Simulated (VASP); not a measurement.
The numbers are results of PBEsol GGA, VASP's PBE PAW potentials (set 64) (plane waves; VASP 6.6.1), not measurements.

VASP input:

POSCAR:
```
GaSe
1
    1.8723607822     1.0810080802     8.1919214104
   -1.8723607822     1.0810080802     8.1919214104
    0.0000000000    -2.1620161604     8.1919214104
Ga Se
2 2
Direct
  0.9504311900   0.9504311900   0.9504311900
  0.0492352702   0.0492352702   0.0492352702
  0.2360033958   0.2360033958   0.2360033958
  0.4303431441   0.4303431441   0.4303431441
```

KPOINTS:
```
k-points along high-symmetry lines
12
Line-mode
Reciprocal
  0.000000   0.000000   0.000000 ! GAMMA
 -0.500000  -0.500000  -0.500000 ! T

 -0.500000  -0.500000  -0.500000 ! T
 -0.500000  -0.177111  -0.822889 ! H_2

 -0.177111   0.177111  -0.500000 ! H_0
  0.000000   0.000000  -0.500000 ! L

  0.000000   0.000000  -0.500000 ! L
  0.000000   0.000000   0.000000 ! GAMMA

  0.000000   0.000000   0.000000 ! GAMMA
  0.000000   0.338555  -0.338555 ! S_0

 -0.338555   0.000000  -0.661445 ! S_2
 -0.500000   0.000000  -0.500000 ! F

 -0.500000   0.000000  -0.500000 ! F
  0.000000   0.000000   0.000000 ! GAMMA
```

### INCAR
```
EDIFF=1E-7
GGA=PS   # PBEsol
LCHARG=.False.
ENCUT=400   # plane-wave cut-off (eV)
ISMEAR=0
NELM=100   # most electronic steps
SIGMA=0.05   # width (eV)
ICHARG=11
ALGO=Normal
SYSTEM=GaSe
PREC=Accurate
LREAL=.False.
LWAVE=.False.
LORBIT=11
LMAXMIX=4
LASPH=.True.   # aspherical one-centre terms
```

POTCAR, in this order: Ga_d Se (PBE.64 set). Program: vasp_std. Read from the step before: CHGCAR.

The resulting files:

**OSZICAR**
```
       N       E                     dE             d eps       ncg     rms          rms(c)
DAV:   1     0.254733646998E+03    0.25473E+03   -0.16260E+04  3885   0.195E+03
DAV:   2     0.165106997795E+02   -0.23822E+03   -0.23446E+03  4286   0.440E+02
DAV:   3    -0.128810752873E+02   -0.29392E+02   -0.28423E+02  4802   0.125E+02
DAV:   4    -0.137992279557E+02   -0.91815E+00   -0.91662E+00  4614   0.243E+01
DAV:   5    -0.138172853650E+02   -0.18057E-01   -0.18049E-01  4851   0.300E+00
DAV:   6    -0.138182363186E+02   -0.95095E-03   -0.95093E-03  5647   0.632E-01
DAV:   7    -0.138182466666E+02   -0.10348E-04   -0.10348E-04  5014   0.531E-02
DAV:   8    -0.138182468834E+02   -0.21680E-06   -0.21679E-06  5545   0.845E-03
DAV:   9    -0.138182468877E+02   -0.43328E-08   -0.43111E-08  3628   0.113E-03
   1 F= -.13818247E+02 E0= -.13818247E+02  d E =-.181667E-14
```

### OUTCAR
```
 val. band max:        3.0334024828   @ k =  -0.5000  -0.5000  -0.5000

 cond. band min:       4.0903425850   @ k =  -0.5000  -0.5000  -0.5000



 k-point     1 :       0.0000    0.0000    0.0000
  band No.  band energies     occupation
      1     -11.9844      2.00000
      2     -11.8528      2.00000
      3     -11.8528      2.00000
      4     -11.7882      2.00000
      5     -11.7882      2.00000
      6     -11.7873      2.00000
      7     -11.7873      2.00000
      8     -11.6395      2.00000
      9     -11.6281      2.00000
     10     -11.6281      2.00000
     11     -11.1307      2.00000
     12     -10.7484      2.00000
     13      -3.9724      2.00000
     14      -0.6149      2.00000
     15       1.5827      2.00000
     16       1.8474      2.00000
     17       1.8474      2.00000
     18       1.9050      2.00000
     19       1.9050      2.00000
     20       4.9553      0.00000
     21       5.3650      0.00000
     22       7.1735      0.00000
     23       7.1735      0.00000

 k-point     2 :      -0.0455   -0.0455   -0.0455
  band No.  band energies     occupation
      1     -11.9844      2.00000
      2     -11.8528      2.00000
      3     -11.8528      2.00000
      4     -11.7882      2.00000
      5     -11.7882      2.00000
      6     -11.7873      2.00000
      7     -11.7873      2.00000
      8     -11.6397      2.00000
      9     -11.6281      2.00000
     10     -11.6281      2.00000
     11     -11.1290      2.00000
     12     -10.7503      2.00000
     13      -3.9671      2.00000
     14      -0.6382      2.00000
     15       1.6117      2.00000
     16       1.8443      2.00000
     17       1.8443      2.00000
     18       1.9082      2.00000
     19       1.9082      2.00000
     20       4.9442      0.00000
     21       5.3645      0.00000
     22       7.1726      0.00000
     23       7.1726      0.00000

 k-point     3 :      -0.0909   -0.0909   -0.0909
  band No.  band energies     occupation
...
```

The density is held fixed in this step, so its total energy and stress have no physical meaning. Without a dispersion term in the relaxation, distances and binding between the weakly bound layers, chains or molecules are unreliable, and so is what depends on them.

The structure comes from a computed database's GaSe entry (R3m); how it stands against other phases isn't given here. It was relaxed first, which changed the volume by -7 %.
